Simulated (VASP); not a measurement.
Input:

```
CELL_PARAMETERS angstrom
      0.00000     9.07559     9.07559
      9.07559     0.00000     9.07559
      9.07559     9.07559     0.00000
ATOMIC_POSITIONS crystal
  Sn 0.00000 0.00000 0.00000
  Sn 0.00000 0.00000 0.33333
  Sn 0.00000 0.00000 0.66667
  Sn 0.00000 0.33333 0.00000
  Sn 0.00000 0.33333 0.33333
  Sn 0.00000 0.33333 0.66667
  Sn 0.00000 0.66667 0.00000
  Sn 0.00000 0.66667 0.33333
  Sn 0.00000 0.66667 0.66667
  Sn 0.33333 0.00000 0.00000
  Sn 0.33333 0.00000 0.33333
  Sn 0.33333 0.00000 0.66667
  Sn 0.33333 0.33333 0.00000
  Sn 0.33333 0.33333 0.33333
  Sn 0.49914 0.49844 0.50055
  Sn 0.33137 0.33219 0.66451
  Sn 0.33333 0.66667 0.00000
  Sn 0.33237 0.66513 0.33191
  Sn 0.33190 0.66985 0.66358
  Sn 0.66667 0.00000 0.00000
  Sn 0.66667 0.00000 0.33333
  Sn 0.66667 0.00000 0.66667
  Sn 0.66667 0.33333 0.00000
  Sn 0.66856 0.33587 0.33574
  Sn 0.66526 0.33495 0.66752
  Sn 0.66667 0.66667 0.00000
  Sn 0.66656 0.66978 0.33515
  Sn 0.66667 0.66667 0.66667
  Se 0.16667 0.16667 0.16667
  Se 0.16667 0.16667 0.50000
  Se 0.16667 0.16667 0.83333
  Se 0.16667 0.50000 0.16667
  Se 0.16667 0.50000 0.50000
  Se 0.16667 0.50000 0.83333
  Se 0.16667 0.83333 0.16667
  Se 0.16667 0.83333 0.50000
  Se 0.16667 0.83333 0.83333
  Se 0.50000 0.16667 0.16667
  Se 0.50000 0.16667 0.50000
  Se 0.50000 0.16667 0.83333
  Se 0.50000 0.50000 0.16667
  Se 0.50000 0.50000 0.83333
  Se 0.50000 0.83333 0.16667
  Se 0.50000 0.83333 0.50000
  Se 0.50000 0.83333 0.83333
  Se 0.83333 0.16667 0.16667
  Se 0.83333 0.16667 0.50000
  Se 0.83333 0.16667 0.83333
  Se 0.83333 0.50000 0.16667
  Se 0.83333 0.50000 0.50000
  Se 0.83333 0.50000 0.83333
  Se 0.83333 0.83333 0.16667
  Se 0.83333 0.83333 0.50000
  Se 0.83333 0.83333 0.83333
```

Method: PBE GGA, VASP's PBE PAW potentials (set 64) (plane waves; VASP). Settings: PREC = Normal, LREAL = Auto, ISYM = 0, EDIFF = 1E-5, 400 eV cut-off, 1×1×1 Γ-centred mesh, Gaussian smearing of 0.050 eV, potentials Sn Se.

The supercell is sampled at Γ alone, which is coarse: total energies, pressure and levels can be off, energies of defects by several tenths of an eV.

**Question.** The ions are relaxed. What does this cell relax into?

**Answer.** 
```
CELL_PARAMETERS angstrom
      0.00000     9.07559     9.07559
      9.07559     0.00000     9.07559
      9.07559     9.07559     0.00000
ATOMIC_POSITIONS crystal
  Sn 0.99946 0.99998 0.00031
  Sn 0.99947 0.00052 0.33052
  Sn 0.00021 0.99994 0.66933
  Sn 0.99975 0.33136 0.00005
  Sn 0.99781 0.33435 0.33429
  Sn 0.99962 0.33049 0.66958
  Sn 0.00041 0.66953 0.99962
  Sn 0.99953 0.66976 0.33030
  Sn 0.00216 0.66612 0.66556
  Sn 0.33053 0.00016 0.00021
  Sn 0.33385 0.99792 0.33400
  Sn 0.33070 0.00063 0.66949
  Sn 0.33391 0.33456 0.99720
  Sn 0.33442 0.33395 0.33380
  Sn 0.49914 0.50036 0.50037
  Sn 0.33462 0.33530 0.66428
  Sn 0.33076 0.66944 0.00017
  Sn 0.33492 0.66450 0.33475
  Sn 0.33457 0.66604 0.66422
  Sn 0.66888 0.00001 0.99972
  Sn 0.66947 0.00047 0.33022
  Sn 0.66595 0.00255 0.66566
  Sn 0.66903 0.33095 0.99971
  Sn 0.66607 0.33557 0.33483
  Sn 0.66409 0.33555 0.66532
  Sn 0.66593 0.66593 0.00251
  Sn 0.66416 0.66553 0.33584
  Sn 0.66574 0.66626 0.66600
  Se 0.16616 0.16586 0.16583
  Se 0.16604 0.16589 0.50200
  Se 0.16129 0.16133 0.83877
  Se 0.16609 0.50190 0.16596
  Se 0.16765 0.50003 0.49985
  Se 0.16753 0.49992 0.83238
  Se 0.16165 0.83853 0.16128
  Se 0.16757 0.83240 0.49977
  Se 0.16132 0.83844 0.83857
  Se 0.50207 0.16589 0.16598
  Se 0.50016 0.16753 0.49991
  Se 0.49997 0.16752 0.83239
  Se 0.50024 0.49971 0.16758
  Se 0.49977 0.50022 0.83245
  Se 0.50011 0.83238 0.16760
  Se 0.49992 0.83244 0.50012
  Se 0.49797 0.83392 0.83407
  Se 0.83866 0.16139 0.16153
  Se 0.83237 0.16764 0.50032
  Se 0.83837 0.16159 0.83854
  Se 0.83250 0.50022 0.16769
  Se 0.83235 0.49994 0.50006
  Se 0.83406 0.49787 0.83417
  Se 0.83823 0.83812 0.16194
  Se 0.83408 0.83382 0.49813
  Se 0.83387 0.83397 0.83420
```

**Question.** How much energy does the relaxation gain?

**Answer.** The energy (σ→0) changes by -3.4 meV/atom, in 10 ionic steps.

The cell is a supercell with a defect, built from a database entry that may be metastable or hypothetical: Sn_Se. The run is not spin-polarised, so no state with unpaired spins was tried.
